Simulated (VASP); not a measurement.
Output of a VASP run:

File OSZICAR:
```
...
DAV:   4    -0.608718857391E+02    0.45428E-04   -0.41408E-04   512   0.103E-01    0.461E-02
DAV:   5    -0.608718519582E+02    0.33781E-04   -0.22217E-04   560   0.623E-02    0.269E-02
DAV:   6    -0.608718674594E+02   -0.15501E-04   -0.67061E-05   528   0.313E-02    0.143E-02
DAV:   7    -0.608718705770E+02   -0.31176E-05   -0.76193E-06   280   0.143E-02
  14 F= -.60871871E+02 E0= -.60873601E+02  d E =-.303635E-02
       N       E                     dE             d eps       ncg     rms          rms(c)
DAV:   1    -0.608719970934E+02   -0.12963E-03   -0.16482E-02   432   0.467E-01    0.898E-02
DAV:   2    -0.608721106458E+02   -0.11355E-03   -0.14372E-03   508   0.146E-01    0.210E-02
DAV:   3    -0.608721142542E+02   -0.36083E-05   -0.81391E-05   512   0.471E-02    0.184E-02
DAV:   4    -0.608721078076E+02    0.64466E-05   -0.44284E-05   352   0.347E-02
  15 F= -.60872108E+02 E0= -.60873878E+02  d E =-.327358E-02
       N       E                     dE             d eps       ncg     rms          rms(c)
DAV:   1    -0.608739538490E+02   -0.18396E-02   -0.22921E-02   436   0.657E-01    0.790E-02
DAV:   2    -0.608740184660E+02   -0.64617E-04   -0.14037E-03   568   0.164E-01    0.350E-02
DAV:   3    -0.608740250487E+02   -0.65827E-05   -0.14363E-04   524   0.695E-02    0.228E-02
DAV:   4    -0.608740115037E+02    0.13545E-04   -0.16109E-04   464   0.617E-02    0.181E-02
DAV:   5    -0.608740077595E+02    0.37442E-05   -0.37303E-05   376   0.319E-02
  16 F= -.60874008E+02 E0= -.60875821E+02  d E =-.189995E-02
       N       E                     dE             d eps       ncg     rms          rms(c)
DAV:   1    -0.608747895475E+02   -0.77804E-03   -0.37858E-02   436   0.842E-01    0.101E-01
DAV:   2    -0.608749005968E+02   -0.11105E-03   -0.23578E-03   576   0.211E-01    0.433E-02
DAV:   3    -0.608749112241E+02   -0.10627E-04   -0.26354E-04   556   0.921E-02    0.301E-02
DAV:   4    -0.608748845785E+02    0.26646E-04   -0.28267E-04   512   0.814E-02    0.266E-02
DAV:   5    -0.608748768088E+02    0.77697E-05   -0.58557E-05   512   0.377E-02
  17 F= -.60874877E+02 E0= -.60876721E+02  d E =-.276900E-02
       N       E                     dE             d eps       ncg     rms          rms(c)
DAV:   1    -0.608752617559E+02   -0.37718E-03   -0.11238E-02   440   0.396E-01    0.575E-02
DAV:   2    -0.608753378658E+02   -0.76110E-04   -0.89828E-04   564   0.118E-01    0.237E-02
DAV:   3    -0.608753491901E+02   -0.11324E-04   -0.13106E-04   480   0.587E-02    0.217E-02
DAV:   4    -0.608753317148E+02    0.17475E-04   -0.63418E-05   376   0.415E-02    0.166E-02
DAV:   5    -0.608753325242E+02   -0.80947E-06   -0.17403E-05   320   0.198E-02
  18 F= -.60875333E+02 E0= -.60877205E+02  d E =-.455715E-03
       N       E                     dE             d eps       ncg     rms          rms(c)
DAV:   1    -0.608752482118E+02    0.83503E-04   -0.99867E-02   436   0.118E+00    0.188E-01
DAV:   2    -0.608758714845E+02   -0.62327E-03   -0.78497E-03   532   0.342E-01    0.569E-02
DAV:   3    -0.608758738459E+02   -0.23615E-05   -0.34980E-04   568   0.947E-02    0.526E-02
DAV:   4    -0.608758754718E+02   -0.16259E-05   -0.19735E-04   528   0.674E-02    0.382E-02
DAV:   5    -0.608758556063E+02    0.19865E-04   -0.82067E-05   472   0.417E-02    0.203E-02
DAV:   6    -0.608758606880E+02   -0.50817E-05   -0.35950E-05   424   0.220E-02
  19 F= -.60875861E+02 E0= -.60877817E+02  d E =-.983879E-03
```

**OUTCAR**
```
------------------------ aborting loop because EDIFF is reached ----------------------------------------
  FORCE on cell =-STRESS in cart. coord.  units (eV):
  Direction    XX          YY          ZZ          XY          YZ          ZX
  --------------------------------------------------------------------------------------
  Total       -8.6360325     -8.6360325     -0.0522621      0.0000000     -0.0000000      0.0000000
  in kB      -21.2332365    -21.2332365     -0.1284957      0.0000000     -0.0000000      0.0000000
  external PRESSURE =     -14.1983229 kB  Pullay stress =       0.0000000 kB
  volume of cell :      651.64
      direct lattice vectors                 reciprocal lattice vectors
     5.707435881  0.000000000  0.000000000     0.175210028  0.000000000  0.000000000
     0.000000000  5.707435881  0.000000000     0.000000000  0.175210028  0.000000000
     0.000000000  0.000000000 20.004447845     0.000000000  0.000000000  0.049988883
 POSITION                                       TOTAL-FORCE (eV/Angst)
 -----------------------------------------------------------------------------------
      1.39481      1.39481      6.87648         0.005066      0.005066      0.001984
      4.31262      1.39481      6.87648        -0.005066      0.005066      0.001984
      1.39481      4.31262      6.87648         0.005066     -0.005066      0.001984
      4.31262      4.31262      6.87648        -0.005066     -0.005066      0.001984
      0.00000      0.00000      9.01091        -0.000000      0.000000      0.008906
      2.85372      0.00000      8.97251        -0.000000     -0.000000      0.001001
      0.00000      2.85372      8.97251        -0.000000     -0.000000      0.001001
      2.85372      2.85372      8.86121        -0.000000      0.000000     -0.000491
      1.46839      1.46839     11.06413         0.000609      0.000609     -0.006571
      4.23905      1.46839     11.06413        -0.000609      0.000609     -0.006571
      1.46839      4.23905     11.06413         0.000609     -0.000609     -0.006571
      4.23905      4.23905     11.06413        -0.000609     -0.000609     -0.006571
      0.00000      0.00000     12.72441        -0.000000      0.000000     -0.001210
      2.85372      0.00000     13.46912        -0.000000     -0.000000     -0.011917
      0.00000      2.85372     13.46912        -0.000000      0.000000     -0.011917
      2.85372      2.85372     13.20291        -0.000000     -0.000000      0.007254
      0.00000      0.00000     14.87151         0.000000     -0.000000      0.025722
 -----------------------------------------------------------------------------------
    total drift:                               -0.000000     -0.000000     -0.002316
  FREE ENERGIE OF THE ION-ELECTRON SYSTEM (eV)
  ---------------------------------------------------
  free  energy   TOTEN  =       -60.8758606880 eV

  energy  without entropy=      -60.8817285160  energy(sigma->0) =      -60.87781663

 reached required accuracy - stopping structural energy minimisation
```
(Selected blocks of OUTCAR.)

POSCAR:
```
Al16S
1
    5.7074358814     0.0000000000     0.0000000000
    0.0000000000     5.7074358814     0.0000000000
    0.0000000000     0.0000000000    20.0044478447
Al S
16 1
Direct
  0.2500000000   0.2500000000   0.3486920000
  0.7500000000   0.2500000000   0.3486920000
  0.2500000000   0.7500000000   0.3486920000
  0.7500000000   0.7500000000   0.3486920000
  0.0000000000   0.0000000000   0.4495640000
  0.5000000000   0.0000000000   0.4495640000
  0.0000000000   0.5000000000   0.4495640000
  0.5000000000   0.5000000000   0.4495640000
  0.2500000000   0.2500000000   0.5504360000
  0.7500000000   0.2500000000   0.5504360000
  0.2500000000   0.7500000000   0.5504360000
  0.7500000000   0.7500000000   0.5504360000
  0.0000000000   0.0000000000   0.6513080000
  0.5000000000   0.0000000000   0.6513080000
  0.0000000000   0.5000000000   0.6513080000
  0.5000000000   0.5000000000   0.6513080000
  0.0000000000   0.0000000000   0.7638850000
```

Task: Write an INCAR and KPOINTS that could have produced this output.

Result: This is not unique; one that fits is the input of the run itself, PBE GGA, plane waves, VASP's PBE PAW potentials (set 64).

**INCAR**
```
SYSTEM = Al16S
PREC = Normal; ENCUT = 400; LREAL = .FALSE.
LASPH = .TRUE.
EDIFF = 1E-5; NELM = 100; NELMIN = 4
ALGO = Normal
ISMEAR = 1; SIGMA = 0.1
GGA = PE
IBRION = 2; NSW = 50; ISIF = 2
EDIFFG = -0.03
LWAVE = .TRUE.; LCHARG = .FALSE.
DIPOL = 0.5 0.5 0.5
LDIPOL = .TRUE.; IDIPOL = 3
```

File KPOINTS:
```
Regular mesh
0
gamma
  5 5 1
0 0 0
```

POTCAR, in this order: Al S (PBE.64 set). Program: vasp_std.

The cell is a thin slab with vacuum, built from Al (fcc): (100) face, S adsorbed.
